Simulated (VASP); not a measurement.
The cell holds one C (graphite) monolayer, with vacuum along c.

Input:

```
C
1.0
    2.46031     0.00000     0.00000
   -1.23015     2.13069     0.00000
    0.00000     0.00000    17.07135
C
2
Direct
  0.00000   0.00000   0.50000
  0.66667   0.33333   0.50000
```

All values below come from PBEsol GGA, VASP's PBE PAW potentials (set 64) (plane waves; VASP). Settings: 500 eV cut-off, 24×24×1 Γ-centred mesh, first-order Methfessel-Paxton smearing of 0.10 eV, potentials C.

Task: Predict its energy to cut it from the bulk, per area, work function, band gap (on the k-mesh).

Result: 
```
Item                                                                         Value
----------------------------------------  ----------------------------------------
energy to cut it from the bulk, per area                                1.4 meV/Å²
work function                                                              4.31 eV
band gap (on the k-mesh)                  none (metal, semimetal or under 0.01 eV)
```

The cell is a sheet with vacuum, built from C (graphite). PBEsol lacks long-range van der Waals dispersion, which holds graphite's layers together, so its energy to cut the sheet from the bulk is far too low.
